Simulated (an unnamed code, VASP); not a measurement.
# ZrSe2: VASP beside the unnamed code

One calculation is typed for both programs; each brings its own data sets. How far apart do they land? The cell is taken from a series of runs on this material, whose earlier steps may have relaxed, scaled, displaced or heated it; both programs get it as it stands.

Calculated with the unnamed code; plane waves, with VASP 6.6.1 beside it; PBE.

**1. The structure**

The cell holds 3 atoms: 1 Zr and 2 Se. Cell: a = 3.951 Å, b = 3.837 Å, c = 29.927 Å, α = 90.0°, β = 90.0°, γ = 121.0°. Vacuum lies along c.

**2. The unnamed code: zone-centre phonons, PBE, pair 1**

The unnamed code runs on its PAW soft_1 files.

Second derivatives magnify differences that forces hide, and they need a tight electronic threshold.

File input.yaml:

```yaml
crystal:
  lattice:
    - [3.9508476729, 0.0, 0.0]
    - [-1.9754238365, 3.2899369724, 0.0]
    - [0.0, 0.0, 29.9272]
  atoms:
    - { symbol: Zr, position: [0.0, 0.0, 0.3341441899] }
    - { symbol: Se, position: [0.3362535414, 0.6725070829, 0.3858596515] }
    - { symbol: Se, position: [0.6637464586, 0.3274929171, 0.2824287283] }
  periodic: [true, true, false]
kpoints:
  mp_grid: { grid: [12, 12, 1] }
hamiltonian:
  xc: pbe
  pseudopotentials: { kind: paw, paw: { folder: soft_1 } }
scf:
  occupations: { method: fixed }
output:
  eigenvalues: true
phonons:
  method: dfpt
```

Command:

```sh
dft run input.yaml --threads 4 --pin off --max-ram 16384MiB --backend cpu --events-out ev --progress --plain --runs-dir out
```

Numbers of over 12 decimals in the logs are rounded to 6 here.

What it wrote:

```text
Warning: crystal.symmetry: narrowed to the stabiliser of the run's FFT grids — unitary ops 4 → 2. A phonons.method: dfpt run fills in the rows of the dynamical matrix that it does not solve by its symmetry operations, which is exact only for operations that map its FFT grids onto themselves: filled in by any other, the frequencies could depend on the order in which like atoms are typed, or, by more than the grids' own error, on where the crystal sits among the grids' points. Excluded: 2 operations. The run can therefore solve more perturbations, solve them on more k-points, or both, and cost more. [rest of the remark cut]
Engine: dft, x86_64-unknown-linux-gnu
Pseudopotentials: kind: paw
Pseudopotential: Zr, paw, valence charge 12, recommended cutoff 420 eV (normal), soft_1/Zr.paw
Pseudopotential: Se, paw, valence charge 16, recommended cutoff 420 eV (normal), soft_1/Se.paw
Functional definition: PBE
  parameter kappa = 0.804
  parameter beta = 0.066725
  exchange = pbe_x(kappa = kappa, mu = beta*pi^2/3)
  correlation = pbe_c(beta = beta)
Crystal: 3 atoms, lattice volume = 388.995 Å³
Basis set: ecut = 420 eV, 7673 PW (Γ), exchange–correlation on 54×54×432 points (8 copies of the dense FFT grid, shifted against one another)
Bands: 27, of which v1, the nominal top of the filled ones, is band 22 counted from 1 (21 counted from 0)
Symmetry: 4 space group operations
k-points: 43 of 144 (irreducible under 2 space group operations, time reversal used)
Non-local potential: Zr, projectors of the file, l = 0: 3, l = 1: 2, l = 2: 2, l = 3: 1
Non-local potential: Se, projectors of the file, l = 0: 2, l = 1: 2, l = 2: 3, l = 3: 1
PAW form: soft (Blöchl's): semilocal exchange-correlation on the pseudo side does not see the compensation charge
PAW one-centre angular grid: Zr, 590 points (default); XC on 64 Gauss nodes
PAW one-centre angular grid: Se, 590 points (default); XC on 64 Gauss nodes
Initial density: superposition of atomic densities (neutral atoms: chi_scale 0, normalization atom)
Initial wavefunctions: pseudopotential atomic-orbital guess
Functional: x = pbe(κ = 0.804, μ = 0.219515), c = pbe(β = 0.066725)
SCF iter   1: F=—  HF=-15126.612525 eV  |F-HF|=—  |Δ(HF+E_count)|=         —  Δρ=1.78e-2  dr2=2.02e0  ethr=3.10e-3  ⟨swp⟩=6.4  Hψ=4863  notcnv=0  defer=123
preconditioner: auto → Resta (q_TF=auto, 1.897 Å⁻¹)  ε∞=1.8  [insulator: Δε(μ)=1.315 eV  Ē_g=8.260 eV  n_scr=30 (ndim 8)  ℏωp=7.5 eV  f_vac=0.766  ε∞_Penn≈1.8  vacuum switching on, ρ_ref=4.9e-3 e/Å³]
SCF iter   2: F=—  HF=-15126.132364 eV  |F-HF|=—  |Δ(HF+E_count)|=   4.80e-1  Δρ=7.87e-3  dr2=4.67e-1  ethr=3.10e-3  ⟨swp⟩=4.2  Hψ=2548  notcnv=0  defer=125
SCF iter   3: F=—  HF=-15126.080374 eV  |F-HF|=—  |Δ(HF+E_count)|=   5.20e-2  Δρ=4.84e-3  dr2=1.26e-1  ethr=1.06e-3  ⟨swp⟩=3.4  Hψ=1701  notcnv=0  defer=127
SCF iter   4: F=—  HF=-15126.068706 eV  |F-HF|=—  |Δ(HF+E_count)|=   1.17e-2  Δρ=2.08e-3  dr2=1.61e-2  ethr=2.86e-4  ⟨swp⟩=2.5  Hψ=1585  notcnv=0  defer=128
SCF iter   5: F=—  HF=-15126.069591 eV  |F-HF|=—  |Δ(HF+E_count)|=   8.86e-4  Δρ=4.13e-4  dr2=4.42e-4  ethr=3.67e-5  ⟨swp⟩=3.1  Hψ=2117  notcnv=0  defer=129
SCF iter   6: F=—  HF=-15126.069779 eV  |F-HF|=—  |Δ(HF+E_count)|=   1.88e-4  Δρ=9.17e-5  dr2=5.91e-5  ethr=1.00e-6  ⟨swp⟩=3.6  Hψ=2498  notcnv=0  defer=129
SCF iter   7: F=—  HF=-15126.069776 eV  |F-HF|=—  |Δ(HF+E_count)|=   3.58e-6  Δρ=1.90e-5  dr2=1.24e-6  ethr=1.34e-7  ⟨swp⟩=3.7  Hψ=2415  notcnv=0  defer=127
SCF iter   8: F=—  HF=-15126.069846 eV  |F-HF|=—  |Δ(HF+E_count)|=   7.06e-5  Δρ=4.42e-6  dr2=7.36e-8  ethr=2.82e-9  ⟨swp⟩=3.0  Hψ=2390  notcnv=0  defer=124
SCF iter   9: F=—  HF=-15126.069846 eV  |F-HF|=—  |Δ(HF+E_count)|=   1.46e-8  Δρ=1.62e-6  dr2=8.58e-9  ethr=1.67e-10  ⟨swp⟩=3.1  Hψ=2411  notcnv=0  defer=118
SCF iter  10: F=—  HF=-15126.069846 eV  |F-HF|=—  |Δ(HF+E_count)|=   1.60e-9  Δρ=3.28e-7  dr2=5.10e-10  ethr=1.95e-11  ⟨swp⟩=3.0  Hψ=2327  notcnv=0  defer=116
SCF iter  11: F=-15126.069846 eV  HF=-15126.069846 eV  |F-HF|=6.18e-11  |Δ(HF+E_count)|=  9.64e-11  Δρ=8.00e-8  dr2=4.24e-11  ethr=1.00e-12  ⟨swp⟩=23.5  Hψ=10206  notcnv=0
SCF 1 converged in 11 iterations: F = -15126.069846 eV  dr2 = 4.24e-11
  greatest PAW one-centre occupation: 1.000 electrons in one spin orbital (limit 2), on the Se atom at site 2 (counted from 0), in its partial waves of l = 2
DFPT response loops at Γ: preconditioner auto → none (the input reference at scf.mixing.eps_inf says where Resta's filter doesn't serve); β = 0.50; Broyden in place of MSR1
SCF converged after 11 iterations
Free energy (F): -15126.069846 eV
Harris-Foulkes:  -15126.069846 eV  (|F-HF|=6.18e-11)
Internal energy: -15126.069846 eV  (E = F + TS)
E sigma→0 (E₀):  -15126.069846 eV
Fermi energy:    -5.689979 eV
--- Per-component energies (eV) ---
  E_band       = -1525.742573
  E_kinetic    = 534.874943
  E_local      = -85168.471064  (includes V_loc(G=0)·N_el)
  E_nonlocal   = -636.242801
  E_hartree    = 42288.612351
  E_xc         = -324.893673
  E_vxc        = -363.371637  (∫ρ·V_xc dr)
  E_paw        = -7223.325811  (= ΣΔE_a)
  E_vpaw       = -469.756811  (= ΣTr[D̂ρ^β])
  E_aug_tail   = -0.000783  (compensation charges beyond the density's cutoff)
  E_ewald      = 35403.376992
  E_smearing   = -0.000000  (= −TS)
  E_closure    = 0.000000  (closes the sum)
  Σ components = -15126.069846   (vs F -15126.069846, Δ=0.00e0)
--- Band table (eV; the first three rows and the last of 43) ---
  k-point 0: bands = [... 18 lower, -8.1632, -6.6571, -5.8890, -5.6900, -4.7291, -4.5118, -3.9048, -1.2667, ... 1 higher]
  k-point 1: bands = [... 18 lower, -8.3322, -6.4779, -6.2188, -6.1428, -4.4585, -4.4532, -3.7665, -1.6411, ... 1 higher]
  k-point 2: bands = [... 18 lower, -8.2510, -7.1759, -6.5565, -6.2459, -4.5424, -3.9911, -3.5049, -2.0768, ... 1 higher]
  k-point 42: bands = [... 18 lower, -8.2945, -7.9489, -7.7871, -7.0043, -4.0308, -3.5152, -3.3744, -1.8342, ... 1 higher]
--- Phonons (Γ-DFPT): 9 representative perturbations + reference, on 43 of 144 k-points (Σ response iterations 43) ---
  ASR residual: 1.837e-4 → 0.000e0 eV/Å²; symmetrization residual: 2.148e-5 eV/Å²
  The last average, over the group as it would stand without the narrowing to the FFT grids, took up to 4.350e-6 eV/Å² of the zone centre's force constants
  ASR residual per site (eV/Å²): 1.75e-4 1.84e-4 1.83e-4
  Γ frequencies (cm⁻¹): 0.00 0.00 0.00 89.17 95.60 136.86 140.16 177.45 237.99
  non-analytic LO–TO correction: not included (Born effective charges unavailable; polar crystals: no LO–TO splitting at Γ)
```

The job ended after 56 s (4 threads of AMD EPYC 9R45 (Zen 5), shared host; peak memory 1.9 GiB).

In the SCF lines HF is the Harris–Foulkes energy and dr2 the Hartree energy of the density residual, in eV; the loop may stop once dr2 is under the threshold and the program's other checks hold. Hψ counts applications of the Hamiltonian.

(Part 1 of 3 ends here.)

[Lines on the potential files, build, host, timing and source positions are cut from VASP's logs without a mark.]

[Logs are printed without paths, hosts, clocks, repeated set-up lines and the standing remarks that a program may print on its own settings, such as how far it seeks lower states.]

[Hosts, paths, dates, database ids (printed as entryN), source tags and the programs' standing remarks are cut or masked in the printed files.]

[VASP runs that did not converge can be left out without a line of their own.]
